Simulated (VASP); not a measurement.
Level of theory: PBEsol GGA, VASP's PBE PAW potentials (set 64) (plane waves; VASP).

VASP input:

### KPOINTS
```
k-points along high-symmetry lines
15
Line-mode
Reciprocal
  0.000000   0.000000   0.000000 ! GAMMA
  0.000000   0.500000   0.000000 ! X

  0.000000   0.500000   0.000000 ! X
  0.500000   0.500000   0.000000 ! M

  0.500000   0.500000   0.000000 ! M
  0.000000   0.000000   0.000000 ! GAMMA

  0.000000   0.000000   0.000000 ! GAMMA
  0.500000   0.500000   0.500000 ! R

  0.500000   0.500000   0.500000 ! R
  0.000000   0.500000   0.000000 ! X

  0.500000   0.500000   0.500000 ! R
  0.500000   0.500000   0.000000 ! M
```

File POSCAR:
```
As
1
    2.6947392477    -0.0000000000    -0.0000000000
   -0.0000000000     2.6947392477     0.0000000000
    0.0000000000    -0.0000000000     2.6947392477
As
1
Direct
  0.0000000000   0.0000000000   0.0000000000
```

### INCAR
```
! general
SYSTEM  = As
PREC    = Accurate
ENCUT   = 400
LREAL   = F   ! projection in real space or not
LASPH   = T   ! aspherical one-centre terms
ICHARG  = 11   ! fixed density

! electronic loop
EDIFF   = 1E-7
NELM    = 100   ! most electronic steps
ALGO    = Normal   ! blocked Davidson
LMAXMIX = 4   ! l cut-off of mixed one-centre charges

! smearing
ISMEAR  = 0
SIGMA   = 0.05

! functional
GGA     = PS

! output
LWAVE   = F
LCHARG  = F
LORBIT  = 11
```

POTCAR, in this order: As (PBE.64 set). Program: vasp_std. Read from the step before: CHGCAR.

What VASP printed:

OSZICAR:
```
       N       E                     dE             d eps       ncg     rms          rms(c)
DAV:   1     0.377083163387E+01    0.37708E+01   -0.18602E+03  1098   0.499E+02
DAV:   2    -0.421248926820E+01   -0.79833E+01   -0.71347E+01  1554   0.611E+01
DAV:   3    -0.432680644168E+01   -0.11432E+00   -0.11424E+00  1242   0.799E+00
DAV:   4    -0.432696622378E+01   -0.15978E-03   -0.15978E-03  1614   0.332E-01
DAV:   5    -0.432696633220E+01   -0.10842E-06   -0.10938E-06  1320   0.520E-03
DAV:   6    -0.432696633299E+01   -0.79015E-09   -0.50669E-09  1554   0.271E-04
   1 F= -.43269663E+01 E0= -.43266039E+01  d E =-.724875E-03
```

### OUTCAR
```
 val. band max:        5.9814411893   @ k =   0.3571   0.5000   0.3571

 cond. band min:       5.9876532474   @ k =   0.2857   0.2857   0.2857



 k-point     1 :       0.0000    0.0000    0.0000
  band No.  band energies     occupation
      1      -9.1609      2.00000
      2      10.1072      0.00000
      3      10.1072      0.00000
      4      10.1072      0.00000
      5      14.4345      0.00000
      6      14.4345      0.00000

 k-point     2 :       0.0000    0.0357    0.0000
  band No.  band energies     occupation
      1      -9.1371      2.00000
      2       9.7368      0.00000
      3      10.1284      0.00000
      4      10.1284      0.00000
      5      14.4559      0.00000
      6      14.7365      0.00000

 k-point     3 :       0.0000    0.0714    0.0000
  band No.  band energies     occupation
      1      -9.0657      2.00000
      2       8.8694      0.00000
      3      10.1916      0.00000
      4      10.1916      0.00000
      5      14.5198      0.00000
      6      15.2979      0.00000

 k-point     4 :       0.0000    0.1071    0.0000
  band No.  band energies     occupation
      1      -8.9473      2.00000
      2       7.8094      0.00000
      3      10.2956      0.00000
      4      10.2956      0.00000
      5      14.6256      0.00000
      6      15.7132      0.00000

 k-point     5 :       0.0000    0.1429    0.0000
  band No.  band energies     occupation
      1      -8.7826      2.00000
      2       6.6945      0.00000
      3      10.4386      0.00000
      4      10.4386      0.00000
      5      14.7726      0.00000
      6      16.0055      0.00000

 k-point     6 :       0.0000    0.1786    0.0000
  band No.  band energies     occupation
      1      -8.5729      2.00000
      2       5.5807      2.00000
      3      10.6178      0.00000
      4      10.6178      0.00000
      5      14.9591      0.00000
      6      16.2752      0.00000

...
```

The density is held fixed in this step, so its total energy and stress have no physical meaning. This cell is a metal, with an odd number of electrons (5) and no spin polarization: the "val. band max" and "cond. band min" lines are only the highest filled and lowest empty levels on the path, not the edges of a gap. The occupations come from the path's k-points alone, so the Fermi level should be taken from the self-consistent run on a regular mesh.

The structure was generated: As was put into the simple-cubic type (Pm-3m), which need not be its known phase. It was relaxed first, which changed the volume by -9 %.
